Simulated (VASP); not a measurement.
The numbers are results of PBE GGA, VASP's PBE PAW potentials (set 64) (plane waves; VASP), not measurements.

Input for VASP

KPOINTS:
```
Automatic mesh
0
Gamma
5 5 4
0 0 0
```

POSCAR:
```
PbO
1
    3.9687320000     0.0000000000     0.0000000000
    0.0000000000     3.9873450000     0.0000000000
    0.0000000000     0.0000000000     5.0422390000
Pb O
2 2
Direct
  0.5000000000   0.0000000000   0.7650000000
  0.0000000000   0.5000000000   0.2350000000
  0.5000000000   0.5000000000   0.0000000000
  0.0101980000   0.0000000000   0.0000000000
```

**INCAR**
```
ALGO=Normal
AMIX=0.2
BMIX=3.0
EDIFF=1E-6
ENCUT=520
GGA=PE
IMIX=4
ISIF=2
ISMEAR=0
LASPH=.TRUE.
LCHARG=.FALSE.
LMAXMIX=4
LREAL=.FALSE.
LWAVE=.FALSE.
NELM=100
PREC=Accurate
SIGMA=0.05
SYSTEM=PbO
```

POTCAR, in this order: Pb_d O (PBE.64 set). Program: vasp_std.

Output

### OSZICAR
```
       N       E                     dE             d eps       ncg     rms          rms(c)
DAV:   1     0.449999287618E+03    0.45000E+03   -0.20187E+04  1584   0.198E+03
DAV:   2     0.318483459979E+02   -0.41815E+03   -0.41135E+03  1696   0.495E+02
DAV:   3    -0.241832223883E+02   -0.56032E+02   -0.55002E+02  2136   0.193E+02
DAV:   4    -0.259965219842E+02   -0.18133E+01   -0.18122E+01  1776   0.399E+01
DAV:   5    -0.260635975968E+02   -0.67076E-01   -0.67070E-01  2224   0.729E+00    0.124E+01
DAV:   6    -0.230861816201E+02    0.29774E+01   -0.37899E+00  2456   0.158E+01    0.757E+00
DAV:   7    -0.214980060373E+02    0.15882E+01   -0.11700E+01  2448   0.253E+01    0.343E+00
DAV:   8    -0.219268170915E+02   -0.42881E+00   -0.50995E+00  2416   0.184E+01    0.404E+00
DAV:   9    -0.215007034564E+02    0.42611E+00   -0.82999E-01  2496   0.786E+00    0.212E+00
DAV:  10    -0.214189640993E+02    0.81739E-01   -0.13983E+00  2672   0.866E+00    0.952E-01
DAV:  11    -0.214173747430E+02    0.15894E-02   -0.12890E-01  2248   0.317E+00    0.606E-01
DAV:  12    -0.214179250246E+02   -0.55028E-03   -0.12218E-02  2552   0.101E+00    0.310E-01
DAV:  13    -0.214170773843E+02    0.84764E-03   -0.43082E-03  2488   0.487E-01    0.126E-01
DAV:  14    -0.214172120655E+02   -0.13468E-03   -0.17039E-03  2264   0.286E-01    0.517E-02
DAV:  15    -0.214172633202E+02   -0.51255E-04   -0.42700E-04  2624   0.151E-01    0.598E-02
DAV:  16    -0.214172672088E+02   -0.38886E-05   -0.94086E-05  1816   0.784E-02    0.182E-02
DAV:  17    -0.214172748775E+02   -0.76687E-05   -0.10929E-05  2144   0.246E-02    0.110E-02
DAV:  18    -0.214172743952E+02    0.48235E-06   -0.90925E-06  1824   0.374E-02
   1 F= -.21417274E+02 E0= -.21417274E+02  d E =-.127003E-13
```

OUTCAR:
```
------------------------ aborting loop because EDIFF is reached ----------------------------------------
  FORCE on cell =-STRESS in cart. coord.  units (eV):
  Direction    XX          YY          ZZ          XY          YZ          ZX
  --------------------------------------------------------------------------------------
  Total        2.5276557      2.3189960      1.9099622      0.0000000      0.0000000     -0.1912357
  in kB       50.7539086     46.5641377     38.3509693      0.0000000      0.0000000     -3.8399065
  external PRESSURE =      45.2230052 kB  Pullay stress =       0.0000000 kB
  volume of cell :       79.79
      direct lattice vectors                 reciprocal lattice vectors
     3.968732000  0.000000000  0.000000000     0.251969647  0.000000000  0.000000000
     0.000000000  3.987345000  0.000000000     0.000000000  0.250793448  0.000000000
     0.000000000  0.000000000  5.042239000     0.000000000  0.000000000  0.198324593
 POSITION                                       TOTAL-FORCE (eV/Angst)
 -----------------------------------------------------------------------------------
      1.98437      0.00000      3.85731         0.151123      0.000000     -0.423847
      0.00000      1.99367      1.18493         0.017084      0.000000      0.407763
      1.98437      1.99367      0.00000         0.129895      0.000000     -0.040872
      0.04047      0.00000      0.00000        -0.298101      0.000000      0.056956
 -----------------------------------------------------------------------------------
    total drift:                               -0.000000      0.000000      0.000009
  FREE ENERGIE OF THE ION-ELECTRON SYSTEM (eV)
  ---------------------------------------------------
  free  energy   TOTEN  =       -21.4172743952 eV

  energy  without entropy=      -21.4172743952  energy(sigma->0) =      -21.41727440
```
(Selected blocks of OUTCAR.)

The compound is PbO in a slightly distorted litharge structure: a and b, equal in tetragonal litharge, differ here, and one O atom is shifted by about 0.04 Å along x. The cell was not relaxed at this level. The run is one of a series of settings (AMIX = 0.2, BMIX = 3.0, IMIX = 4 against the base run), some of them coarse on purpose.
